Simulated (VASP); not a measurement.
Take MnSb (NiAs type), against free atoms with fixed spin and no zero-point term, in VASP with PAW potentials, and its cohesive energy.

### Question
One run gives 2.89 eV/atom. Which level is it?
A) revTPSS
B) PBE
C) revPBE

### Answer
C, revPBE.  The others give 3.31 (PBE), 3.50 (revTPSS).

Only levels that ran to the end are used. Left out are those held back, those with too coarse a band path, GW runs whose mesh misses a band edge, hybrids' fits of cells that aren't cubic and levels without matching references; a question may draw on a part of the rest.
